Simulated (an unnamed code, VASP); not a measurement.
# Cross-check of SiBr (honeycomb Si sheet capped with Br on both sides) between VASP and the unnamed code

Aim: how closely do two programs agree when they are given the same cell, functional and k mesh? Of the first pair: The structure shown is the start of the unnamed-code relaxation below; VASP solves that cell, so the two are compared at the walk's first step.

Method: plane waves, with VASP 6.6.1 beside it; PBE, in the unnamed code.

### 1. The structure

The cell holds 4 atoms: 2 Si and 2 Br. Its edges and angles: a = 3.971 Å, b = 3.971 Å, c = 18.120 Å, α = 90.0°, β = 90.0°, γ = 120.0°. As first built, before any earlier steps moved the atoms or strained the cell (in the runner's words): own sheet built from covalent radii; start for a relaxation. Vacuum lies along c.

### 2. The unnamed code: relaxation, PBE

The unnamed code runs on its default PAW (the set named soft_2) files.

The two programs are compared at the cell with which this relaxation starts, whose forces are those of its first step.

Input file input.yaml:

```yaml
crystal:
  lattice:
    - [3.97114, 0.0, 0.0]
    - [-1.98557, 3.439108, 0.0]
    - [0.0, 0.0, 18.12]
  atoms:
    - { symbol: Si, position: [0.33333333, 0.66666667, 0.51379691] }
    - { symbol: Si, position: [0.66666667, 0.33333333, 0.48620309] }
    - { symbol: Br, position: [0.33333333, 0.66666667, 0.64128035] }
    - { symbol: Br, position: [0.66666667, 0.33333333, 0.35871965] }
kpoints:
  mp_grid: { grid: [5, 5, 1] }
scf:
  occupations: { method: fermi_dirac, width: 0.05 }
  max_iter: 100
hamiltonian:
  xc: pbe
relax:
  adjacent_minimum: "off"
  f_tol: 0.05
  max_steps: 40
  cell: { fix: [c, alpha, beta] }
```

Command:

```sh
$ dft run input.yaml --threads 4 --pin off --max-ram 10240MiB --backend cpu --events-out ev --progress --plain --runs-dir out
```

Numbers of over 12 decimals in the logs are rounded to 6 here.

The log of the run:

```text
Engine: dft, aarch64-unknown-linux-gnu
Pseudopotentials: kind: paw
Pseudopotential: Si, paw, valence charge 4, recommended cutoff 420 eV (normal), Si.paw
Pseudopotential: Br, paw, valence charge 7, recommended cutoff 420 eV (normal), Br.paw
Functional definition: PBE
  parameter kappa = 0.804
  parameter beta = 0.066725
  exchange = pbe_x(kappa = kappa, mu = beta*pi^2/3)
  correlation = pbe_c(beta = beta)
Crystal: 4 atoms, lattice volume = 247.468 Å³
Basis set: ecut = 420 eV, 4849 PW (Γ), exchange–correlation on 54×54×250 points (8 copies of the dense FFT grid, shifted against one another)
Bands: 15, of which v1, the nominal top of the filled ones, is band 11 counted from 1 (10 counted from 0)
Symmetry: 12 space group operations
Space group: P-3m1 (ITA 164), of the structure as read, at distance tolerance 6.3e-5 Å
k-points: 5 of 25
Non-local potential: Si, projectors of the file, l = 0: 2, l = 1: 2, l = 2: 2
Non-local potential: Br, projectors of the file, l = 0: 2, l = 1: 2, l = 2: 2
PAW form: soft (Blöchl's): semilocal exchange-correlation on the pseudo side does not see the compensation charge
PAW one-centre angular grid: Si, 110 points (default); XC on 64 Gauss nodes
PAW one-centre angular grid: Br, 110 points (default); XC on 64 Gauss nodes
Initial density: superposition of atomic densities (neutral atoms: chi_scale 0, normalization atom), corrected by the library's trained network
Initial wavefunctions: pseudopotential atomic-orbital guess
Functional: x = pbe(κ = 0.804, μ = 0.219515), c = pbe(β = 0.066725)
SCF iter   1: F=—  HF=-6839.535704 eV  |F-HF|=—  |Δ(HF+E_count)|=         —  Δρ=1.65e-3  dr2=1.36e-2  ethr=1.77e-3  ⟨swp⟩=9.2  Hψ=608  notcnv=0
preconditioner: auto → none  [insulator: Δε(μ)=0.806 eV  Ē_g=9.071 eV  σ=0.050 eV  W_gap=1.00  n_scr=10 (ndim 8)  ℏωp=11.1 eV  f_vac=0.522  D(μ)=0.00/eV (n_scr^D=0)  ε∞_Penn≈2.5]
SCF iter   2: F=—  HF=-6839.532947 eV  |F-HF|=—  |Δ(HF+E_count)|=   2.76e-3  Δρ=9.29e-4  dr2=5.60e-3  ethr=6.18e-5  ⟨swp⟩=3.0  Hψ=176  notcnv=0
SCF iter   3: F=—  HF=-6839.532398 eV  |F-HF|=—  |Δ(HF+E_count)|=   5.48e-4  Δρ=4.97e-4  dr2=1.79e-3  ethr=2.54e-5  ⟨swp⟩=2.0  Hψ=106  notcnv=0
SCF iter   4: F=—  HF=-6839.532273 eV  |F-HF|=—  |Δ(HF+E_count)|=   1.26e-4  Δρ=2.06e-4  dr2=2.29e-4  ethr=8.13e-6  ⟨swp⟩=1.8  Hψ=95  notcnv=0
SCF iter   5: F=—  HF=-6839.532311 eV  |F-HF|=—  |Δ(HF+E_count)|=   3.84e-5  Δρ=5.33e-5  dr2=8.78e-6  ethr=1.04e-6  ⟨swp⟩=2.6  Hψ=110  notcnv=0
SCF iter   6: F=—  HF=-6839.532282 eV  |F-HF|=—  |Δ(HF+E_count)|=   2.89e-5  Δρ=1.08e-5  dr2=3.30e-7  ethr=3.99e-8  ⟨swp⟩=2.6  Hψ=130  notcnv=0
SCF iter   7: F=-6839.532283 eV  HF=-6839.532283 eV  |F-HF|=6.49e-9  |Δ(HF+E_count)|=   1.07e-6  Δρ=1.50e-6  dr2=1.09e-8  ethr=4.55e-10  ⟨swp⟩=5.0  Hψ=313  notcnv=0
SCF 1 converged in 7 iterations: F = -6839.532283 eV  dr2 = 1.09e-8
  greatest PAW one-centre occupation: 0.918 electrons in one spin orbital (limit 2), on the Br atom at site 3 (counted from 0), in its partial waves of l = 0
relax step   1: F+E_penalty+E_count = -6839.53228343 eV  Δ(F+E_penalty+E_count) = +0.000e0 eV  max|allowed force component| = 1.540e0 eV/Å  Δτ_max = 0.0000 Å  P = +0.228 GPa  Ω = 247.468 Å³  fix = [c, alpha, beta]  reactions: c -0.678 GPa  (7 SCF iters, dr2 threshold 1.00e-7 eV, accepted)
[...]
relax step   3: F+E_penalty+E_count = -6839.53832242 eV  Δ(F+E_penalty+E_count) = +1.020e-1 eV  max|allowed force component| = 1.645e0 eV/Å  Δτ_max = 0.1626 Å  P = +1.562 GPa  Ω = 247.639 Å³  energy of the carried Pulay correction = -6.860e-6 eV  fix = [c, alpha, beta]  (6 SCF iters, dr2 threshold 4.00e-7 eV, rejected (line search))
[...]
relax step   4: F+E_penalty+E_count = -6839.68535544 eV  Δ(F+E_penalty+E_count) = -4.507e-2 eV  max|allowed force component| = 1.645e-1 eV/Å  Δτ_max = 0.0681 Å  P = -0.041 GPa  Ω = 247.763 Å³  energy of the carried Pulay correction = -1.179e-5 eV  fix = [c, alpha, beta]  reactions: c -0.280 GPa  (9 SCF iters, accepted)
[...]
relax step   5: F+E_penalty+E_count = -6839.68671975 eV  Δ(F+E_penalty+E_count) = -1.364e-3 eV  max|allowed force component| = 4.875e-3 eV/Å  Δτ_max = 0.0049 Å  P = +0.008 GPa  Ω = 248.214 Å³  energy of the carried Pulay correction = -2.984e-5 eV  fix = [c, alpha, beta]  reactions: c +0.011 GPa  (5 SCF iters, dr2 threshold 4.00e-7 eV, accepted)
[...]
relax step   6: F+E_penalty+E_count = -6839.68674336 eV  Δ(F+E_penalty+E_count) = -2.361e-5 eV  max|allowed force component| = 4.967e-3 eV/Å  Δτ_max = 0.0000 Å  P = +0.008 GPa  Ω = 248.214 Å³  fix = [c, alpha, beta]  reactions: c +0.012 GPa  stress off target by 6.39e-3 GPa on what of the cell is left free  SCF on the basis re-selected at this cell (its energy is not comparable with the rows above)  (6 SCF iters)
basis re-selected at this cell: Δ(F+E_penalty+E_count) = -2.361e-5 eV, ΔP = +0.000 GPa vs the last step (what re-selecting the basis moved, of the pressure what is left beyond the Pulay correction that the steps carried, after the strain that the cell walked since its last selection, with what the two solves' SCF thresholds leave and, on support functions, any second-order correction that the steps lacked; it is no m [...]
SCF converged after 6 iterations
Free energy (F): -6839.686743 eV
Harris-Foulkes:  -6839.686743 eV  (|F-HF|=2.00e-11)
Internal energy: -6839.686742 eV  (E = F + TS)
E sigma→0 (E₀):  -6839.686743 eV
Entropy (-TS):   -0.000001 eV (-0.000 meV/atom)
Fermi energy:    -0.897442 eV
--- Per-component energies (eV) ---
  E_band       = -158.463689
  E_kinetic    = 345.655794
  E_local      = -3877.920100  (includes V_loc(G=0)·N_el)
  E_nonlocal   = 191.725063
  E_hartree    = 1754.259802
  E_xc         = -637.618459
  E_vxc        = -298.268594  (∫ρ·V_xc dr)
  E_paw        = -5518.810024  (= ΣΔE_a)
  E_vpaw       = -28.175518  (= ΣTr[D̂ρ^β])
  E_aug_tail   = 0.000013  (compensation charges beyond the density's cutoff)
  E_ewald      = 903.021169
  E_smearing   = -0.000001  (= −TS)
  E_closure    = 0.000000  (closes the sum)
  Σ components = -6839.686743   (vs F -6839.686743, Δ=0.00e0)
--- Forces (eV/Å), atoms counted from 1 ---
  atom   1  Si     0.00000000    -0.00000000     0.00496675
  atom   2  Si     0.00000000     0.00000000    -0.00496675
  atom   3  Br     0.00000000     0.00000000     0.00296180
  atom   4  Br     0.00000000    -0.00000000    -0.00296180
  max |Σ_I F_I| component: 1.30e-18 eV/Å
--- Stress (GPa, compression-positive) ---
        0.006391       0.000000      -0.000000
        0.000000       0.006391      -0.000000
       -0.000000       0.000000       0.012302
  P = ⅓ Tr σ = 0.0084 GPa (0.084 kbar)
--- Relaxed structure (5 steps of the walk, 4 accepted, 1 SCFs on fresh bases) ---
  F+E_penalty+E_count = -6839.68674336 eV   max|allowed force component| = 4.967e-3 eV/Å   (the final SCF, on the basis selected at the relaxed cell)
  cell:  # Å, volume = 248.2143 Å³
    - [3.977123, 0, 0]
    - [-1.988561, 3.444289, 0]
    - [0, 0, 18.12]
  atoms:
    - { symbol: Si, position: [0.333333, 0.666667, 0.519441] }
    - { symbol: Si, position: [0.666667, 0.333333, 0.480559] }
    - { symbol: Br, position: [0.333333, 0.666667, 0.643611] }
    - { symbol: Br, position: [0.666667, 0.333333, 0.356389] }
```

Run time: 2.5 s. Hardware: 4 threads of Arm Neoverse V2, shared host; peak memory 0.44 GiB.

### 3. VASP: single point, PBE, start cell, pair 1

The same cell, functional, mesh and smearing now go to VASP, with its own data sets.

Lines of VASP's logs that name or quote its potential files are left out.

Input file INCAR:

```
SYSTEM = SiBr
PREC     = Accurate       ! precision mode
ENCUT    = 520            ! plane-wave cutoff, eV
EDIFF    = 1E-7           ! SCF threshold, eV
ISMEAR   = -1             ! smearing method
SIGMA    = 0.05           ! smearing width, eV
LREAL    = .False.        ! projectors in reciprocal space
LASPH    = .True.         ! aspherical terms in the spheres
NELM     = 60             ! most SCF steps
ALGO     = Normal         ! electronic algorithm
ISIF     = 2              ! what is computed and relaxed
LWAVE    = .False.        ! write WAVECAR
LCHARG   = .True.         ! write CHGCAR
GGA      = PE             ! functional
LELF     = .True.         ! ELF
LVHAR    = .True.       
NBANDS   = 19             ! bands
```

Input file POSCAR:

```
SiBr
1.0
    3.9711400000      0.0000000000      0.0000000000
   -1.9855700000      3.4391080000      0.0000000000
    0.0000000000      0.0000000000     18.1200000000
Si Br
2 2
Direct
    0.3333333300      0.6666666700      0.5137969100
    0.6666666700      0.3333333300      0.4862030900
    0.3333333300      0.6666666700      0.6412803500
    0.6666666700      0.3333333300      0.3587196500
```

Input file KPOINTS:

```
Automatic mesh
0
Gamma
  5 5 1
  0 0 0
```

PAW data sets: Si and Br (PBE family, release 64).

Command:

```sh
$ mpirun -np 1 vasp_std > vasp.out
```

The log of the run:

```text
[banner, memory and clock lines left out]
POSCAR found type information on POSCAR SiBr
 POSCAR found :  2 types and       4 ions
 LDA part: xc-table for (Slater+PW92), standard interpolation
 POSCAR, INCAR and KPOINTS ok, starting setup
 FFT: planning ... GRIDC
 FFT: planning ... GRID_SOFT
 FFT: planning ... GRID
 WAVECAR not read
 entering main loop
N       E                     dE             d eps       ncg     rms          rms(c)
DAV:   1     0.148247240762E+03    0.14825E+03   -0.74855E+03   190   0.852E+02
DAV:   2     0.419436759353E+01   -0.14405E+03   -0.13889E+03   262   0.156E+02
DAV:   3    -0.154389679641E+02   -0.19633E+02   -0.19521E+02   217   0.632E+01
DAV:   4    -0.159051743978E+02   -0.46621E+00   -0.46564E+00   276   0.123E+01
DAV:   5    -0.159123482082E+02   -0.71738E-02   -0.71733E-02   270   0.149E+00    0.776E+00
DAV:   6    -0.157400201292E+02    0.17233E+00   -0.13263E-01   233   0.174E+00    0.470E+00
DAV:   7    -0.156795554984E+02    0.60465E-01   -0.19395E-01   241   0.209E+00    0.494E-01
DAV:   8    -0.156787677604E+02    0.78774E-03   -0.15166E-02   230   0.645E-01    0.221E-01
DAV:   9    -0.156791579659E+02   -0.39021E-03   -0.14181E-03   257   0.218E-01    0.856E-02
DAV:  10    -0.156792632344E+02   -0.10527E-03   -0.24572E-04   240   0.826E-02    0.507E-02
DAV:  11    -0.156793115750E+02   -0.48341E-04   -0.22872E-04   219   0.793E-02    0.202E-02
DAV:  12    -0.156793577487E+02   -0.46174E-04   -0.86870E-06   233   0.172E-02    0.142E-02
DAV:  13    -0.156795299848E+02   -0.17224E-03   -0.58189E-05   229   0.314E-02    0.111E-02
DAV:  14    -0.156795845505E+02   -0.54566E-04   -0.28788E-06   234   0.819E-03    0.593E-03
DAV:  15    -0.156796540134E+02   -0.69463E-04   -0.78077E-06   237   0.106E-02    0.299E-03
DAV:  16    -0.156796824783E+02   -0.28465E-04   -0.46572E-07   249   0.301E-03    0.306E-03
DAV:  17    -0.156797373101E+02   -0.54832E-04   -0.34379E-06   219   0.581E-03    0.127E-03
DAV:  18    -0.156797444883E+02   -0.71782E-05   -0.21466E-07   254   0.167E-03    0.767E-04
DAV:  19    -0.156797474758E+02   -0.29875E-05   -0.10745E-07   195   0.122E-03    0.261E-04
DAV:  20    -0.156797474912E+02   -0.15394E-07   -0.38939E-09   217   0.318E-04
   1 F= -.15679747E+02 E0= -.15679732E+02  d E =-.312552E-04
```

[end of part 1 of 2]

[Lines on the potential files, build, host, timing and source positions are cut from VASP's logs without a mark.]

[Logs are printed without paths, hosts, clocks, repeated set-up lines and the standing remarks that a program may print on its own settings, such as how far it seeks lower states.]

[Hosts, paths, dates, database ids (printed as entryN), source tags and the programs' standing remarks are cut or masked in the printed files.]

[VASP runs that did not converge can be left out without a line of their own.]
